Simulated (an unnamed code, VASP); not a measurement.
# Mo4N (N/Mo(100)): VASP beside the unnamed code, part 2 of 2

Wanted: the spread between two codes on one cell, functional and k mesh. The cell is taken from a series of runs on this material, whose earlier steps may have relaxed, scaled, displaced or heated it; both programs get it as it stands.

VASP 6.6.1 and the unnamed code.

So far. Step 4 (Differences): The forces differ by 20 meV/Å r.m.s., which is 1.2 % of the r.m.s. force of 1.73 eV/Å (both taken over all components).

## 5. The unnamed code: relaxation, PBE

Level of this step: the unnamed code beside VASP: Kohn-Sham DFT, plane waves, PBE (unnamed code).

This run makes the geometry at which the two programs are then compared.

The cell is taken from a series of runs on this material, whose earlier steps may have relaxed, scaled, displaced or heated it; both programs get it as it stands.

Contents of input.yaml:

```yaml
crystal:
  lattice:
    - [6.3, 0.0, 0.0]
    - [0.0, 6.3, 0.0]
    - [0.0, 0.0, 23.2388020955]
  atoms:
    - { symbol: Mo, position: [0.25, 0.25, 0.3872833016] }
    - { symbol: Mo, position: [0.0, 0.0, 0.4550578793] }
    - { symbol: Mo, position: [0.25, 0.25, 0.5257143542] }
    - { symbol: Mo, position: [0.0, 0.0, 0.5851780234] }
    - { symbol: Mo, position: [0.25, 0.75, 0.3872833016] }
    - { symbol: Mo, position: [0.0, 0.5, 0.4550578793] }
    - { symbol: Mo, position: [0.25, 0.75, 0.5257143542] }
    - { symbol: Mo, position: [0.0, 0.5, 0.5851780234] }
    - { symbol: Mo, position: [0.75, 0.25, 0.3872833016] }
    - { symbol: Mo, position: [0.5, 0.0, 0.4550578793] }
    - { symbol: Mo, position: [0.75, 0.25, 0.5257143542] }
    - { symbol: Mo, position: [0.5, 0.0, 0.5851780234] }
    - { symbol: Mo, position: [0.75, 0.75, 0.3872833016] }
    - { symbol: Mo, position: [0.5, 0.5, 0.4550578793] }
    - { symbol: Mo, position: [0.75, 0.75, 0.5257143542] }
    - { symbol: Mo, position: [0.5, 0.5, 0.5851780234] }
    - { symbol: "N", position: [0.25, 0.25, 0.6127166984] }
    - { symbol: "N", position: [0.75, 0.75, 0.6127166984] }
kpoints:
  mp_grid: { grid: [6, 6, 1] }
hamiltonian:
  xc: pbe
scf:
  occupations: { method: fermi_dirac, width: 0.1 }
  convergence: { dr2_threshold: 1.0e-08 }
efield:
  axis: 3
  dipole_correction: true
  ramp_position: 0.97
  ramp_width: 0.06
relax:
  f_tol: 0.02
  max_steps: 60
  constraints: [{ sites: [0, 1, 4, 5, 8, 9, 12, 13] }]
output:
  dos: { projected: true, e_range: [-8, 4] }
  write_potential: true
  write_density: true
  volumetric_format: npy
  elf: true
```

Started as:

```console
> dft run input.yaml --threads 4 --pin off --max-ram 16384MiB --backend cpu --events-out ev --progress --plain --runs-dir out
```

Numbers of over 12 decimals in the logs are rounded to 6 here.

Log:

```text
[...]
Crystal: 18 atoms, lattice volume = 922.348 Å³
Basis set: ecut = 420 eV, 18057 PW (Γ), exchange–correlation on 90×90×320 points (8 copies of the dense FFT grid, shifted against one another)
Bands: 141, of which v1, the nominal top of the filled ones, is band 117 counted from 1 (116 counted from 0)
Symmetry: 16 space group operations
[...]
k-points: 10 of 36
[...]
- { symbol: Mo, position: [0, 0, 0.591389] }
    - { symbol: Mo, position: [0.250000, 0.750000, 0.387283] }
    - { symbol: Mo, position: [0.0, 0.500000, 0.455058] }
    - { symbol: Mo, position: [0.250000, 0.750000, 0.526916] }
    - { symbol: Mo, position: [0, 0.500000, 0.591389] }
[...]
- { symbol: Mo, position: [0.750000, 0.750000, 0.387283] }
    - { symbol: Mo, position: [0.500000, 0.500000, 0.455058] }
    - { symbol: Mo, position: [0.750000, 0.750000, 0.519552] }
    - { symbol: Mo, position: [0.500000, 0.500000, 0.591389] }
    - { symbol: N, position: [0.250000, 0.250000, 0.608783] }
    - { symbol: N, position: [0.750000, 0.750000, 0.608783] }
```

Elapsed: 3.2 min, on 4 threads of Arm Neoverse V1, shared host; peak memory 3.2 GiB.

## 6. VASP: single point, PBE

The same cell, functional, mesh and smearing now go to VASP, with its own data sets and cutoff.

Contents of INCAR:

```
SYSTEM = Mo8N
PREC = Accurate
ENCUT = 520
EDIFF = 1E-06
NELM = 120
ISMEAR = -1
SIGMA = 0.1
LREAL = .FALSE.
ALGO = Normal
GGA = PE
NBANDS = 145
LASPH = .TRUE.
LORBIT = 11
LWAVE = .FALSE.
LCHARG = .FALSE.
ISIF = 2
LDIPOL = .TRUE.
IDIPOL = 3
DIPOL = 0.5 0.5 0.503
LVHAR = .TRUE.
GGA_COMPAT = .FALSE.
NELMDL = -8
KPAR = 4
```

Contents of POSCAR:

```
Mo8N
1.0
    6.3000000000      0.0000000000      0.0000000000
    0.0000000000      6.3000000000      0.0000000000
    0.0000000000      0.0000000000     23.2388020955
Mo N
16 2
Direct
    0.2500000000      0.2500000000      0.3872833016
    0.0000000000      0.0000000000      0.4550578793
    0.2500000000      0.2500000000      0.5257143613
    0.0000000000      0.0000000000      0.5851780115
    0.2500000000      0.7500000000      0.3872833016
    0.0000000000      0.5000000000      0.4550578793
    0.2500000000      0.7500000000      0.5257143613
    0.0000000000      0.5000000000      0.5851780115
    0.7500000000      0.2500000000      0.3872833016
    0.5000000000      0.0000000000      0.4550578793
    0.7500000000      0.2500000000      0.5257143613
    0.5000000000      0.0000000000      0.5851780115
    0.7500000000      0.7500000000      0.3872833016
    0.5000000000      0.5000000000      0.4550578793
    0.7500000000      0.7500000000      0.5257143613
    0.5000000000      0.5000000000      0.5851780115
    0.2500000000      0.2500000000      0.6127166943
    0.7500000000      0.7500000000      0.6127166943
```

Contents of KPOINTS:

```
Automatic mesh
0
Gamma
6 6 1
0 0 0
```

Potentials, in the order of the species: Mo_sv and N (PBE family, release 64).

Started as:

```console
> mpirun -np 4 vasp_std
```

Log:

```text
[banner, memory and clock lines left out]
running    4 mpi-ranks, on    1 nodes
[...]
|                                                                             |
|               ----> ADVICE to this user running VASP <----                  |
|                                                                             |
|     You have a (more or less) 'large supercell' and for larger cells it     |
|     might be more efficient to use real-space projection operators.         |
|     Therefore, try LREAL= Auto in the INCAR file.                           |
|     Mind: For very accurate calculation, you might also keep the            |
|     reciprocal projection scheme (i.e. LREAL=.FALSE.).                      |
|                                                                             |

 LDA part: xc-table for (Slater+PW92), standard interpolation
 POSCAR, INCAR and KPOINTS ok, starting setup
[...]
entering main loop
       N       E                     dE             d eps       ncg     rms          rms(c)
DAV:   1     0.233891011818E+04    0.23389E+04   -0.14508E+05  3972   0.142E+03
DAV:   2    -0.873671187722E+02   -0.24263E+04   -0.23607E+04  3371   0.417E+02
DAV:   3    -0.193503498054E+03   -0.10614E+03   -0.10191E+03  3680   0.734E+01
DAV:   4    -0.198812027502E+03   -0.53085E+01   -0.51607E+01  3864   0.118E+01
[...]
DAV:  34    -0.179210499386E+03   -0.44180E-05   -0.29930E-07  2152   0.899E-04    0.104E-03
DAV:  35    -0.179210502880E+03   -0.34941E-05   -0.26706E-07  2144   0.693E-04    0.662E-04
DAV:  36    -0.179210503874E+03   -0.99403E-06   -0.80634E-08  1944   0.383E-04
   1 F= -.17921050E+03 E0= -.17898042E+03  d E =-.460165E+00
```

OUTCAR, selected parts (step 6):

```text
  Total      -26.6963323    -26.6963323      5.3663936     -0.0000000      0.0000000      0.0000000
  in kB      -46.3732300    -46.3732300      9.3217675     -0.0000000      0.0000000      0.0000000
  external PRESSURE =     -27.8082308 kB  Pullay stress =       0.0000000 kB

 POSITION                                       TOTAL-FORCE (eV/Angst)
 -----------------------------------------------------------------------------------
      1.57500      1.57500      9.00000         0.000000      0.000000      1.288105
      0.00000      0.00000     10.57500        -0.000000      0.000000     -1.551662
      1.57500      1.57500     12.21697         0.000000     -0.000000     -4.361323
      0.00000      0.00000     13.59884         0.000000      0.000000      2.787263
      1.57500      4.72500      9.00000         0.000000      0.000000      1.786910
      0.00000      3.15000     10.57500        -0.000000     -0.000000     -1.551662
      1.57500      4.72500     12.21697         0.000000      0.000000     -1.107764
      0.00000      3.15000     13.59884         0.000000      0.000000      2.787263
      4.72500      1.57500      9.00000         0.000000      0.000000      1.786910
      3.15000      0.00000     10.57500         0.000000      0.000000     -1.551662
      4.72500      1.57500     12.21697        -0.000000     -0.000000     -1.107764
      3.15000      0.00000     13.59884         0.000000      0.000000      2.787263
      4.72500      4.72500      9.00000         0.000000      0.000000      1.288105
      3.15000      3.15000     10.57500         0.000000     -0.000000     -1.551662
[...]
-----------------------------------------------------------------------------------
    total drift:                                0.000000     -0.000000      0.000450

  FREE ENERGIE OF THE ION-ELECTRON SYSTEM (eV)
  ---------------------------------------------------
  free  energy   TOTEN  =      -179.2105038739 eV

  energy  without entropy=     -178.7503390100  energy(sigma->0) =     -178.98042144

[... 3 further parts left out ...]
[key lines of the parts left out:]
E-fermi :   0.7080
```

This run has no spin polarisation, so a moment on Mo, if there is one, isn't seen.

## 7. Comparison

Forces on 7 of the 18 atoms, those with the largest forces and the largest differences (eV/Å; atoms numbered as in POSCAR):

```
atom       unnamed x, y, z          VASP x, y, z
 Mo3  0.000, 0.000, -4.313  0.000, 0.000, -4.361
 Mo4   0.000, 0.000, 2.747   0.000, 0.000, 2.787
 Mo8   0.000, 0.000, 2.747   0.000, 0.000, 2.787
 Mo9   0.000, 0.000, 1.812   0.000, 0.000, 1.787
Mo12   0.000, 0.000, 2.747   0.000, 0.000, 2.787
Mo15  0.000, 0.000, -4.313  0.000, 0.000, -4.361
Mo16   0.000, 0.000, 2.747   0.000, 0.000, 2.787
```

The forces differ by 18 meV/Å r.m.s., which is 1.4 % of the r.m.s. force of 1.30 eV/Å (both taken over all components).

## 8. Outcome

```
r.m.s. force difference (single point, PBE) : 1.2 % of the r.m.s. force
r.m.s. force difference (single point, PBE) : 1.4 % of the r.m.s. force
```

**Reading.** The r.m.s. force difference is 1.4 % of the r.m.s. force (single point, PBE), within the 3 % picked in this series as the mark of a large difference. 2 further runs of this series are not shown here. Such differences can come from data sets, numerical settings and the points named under the comparisons, not from the functional's error against experiment.

[Lines on the potential files, build, host, timing and source positions are cut from VASP's logs without a mark.]

[Logs are printed without paths, hosts, clocks, repeated set-up lines and the standing remarks that a program may print on its own settings, such as how far it seeks lower states.]

[Hosts, paths, dates, database ids (printed as entryN), source tags and the programs' standing remarks are cut or masked in the printed files.]
